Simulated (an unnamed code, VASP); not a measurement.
**SiSO: VASP beside the unnamed code**

```
Si O S
1.0
     2.93448    0.00000    0.00000
    -1.46724    2.54133    0.00000
     0.00000    0.00000   28.74923
Si O S
1 1 1
Cartesian
  0.0000 1.6942 9.1555
  1.4672 0.8471 10.1701
  1.4672 0.8471 7.6744
```

Alike in both runs: task single point; functional PBE; k mesh 12 × 12 × 1; occupations fermi-dirac, width 0.02 eV; no spin polarisation.

|  | VASP | unnamed code |
| --- | --- | --- |
| version | VASP 6.6.1 | unnamed code |
| potentials or method | VASP PAW PBE potentials, release 64 (Si, O, S) | plane waves, PAW |
| plane-wave cutoff (eV) | 520 | 420 |
| valence electrons in the cell | 16 | 16 |

```csv
,VASP,unnamed code,unnamed code less VASP
rms of the force components (eV/Å),0.219,0.231,+0.0124
```

Atom by atom the forces differ by 0.029 eV/Å (rms over components). The functional is the same, so the differences come from potentials, cutoffs and numerics.

How long it took:

- unnamed code: 4.9 s of wall time on 2 threads of an Arm Neoverse V1, started by `dft run input.yaml --threads 2 --pin off --max-ram 2764MiB --backend cpu --events-out ev --progress --plain --runs-dir out`.

Each time is that of a single run on a host shared with other jobs, which can slow it. A time includes anything else that the run computed. The unnamed code was a development build. These times show the scale of the cost.
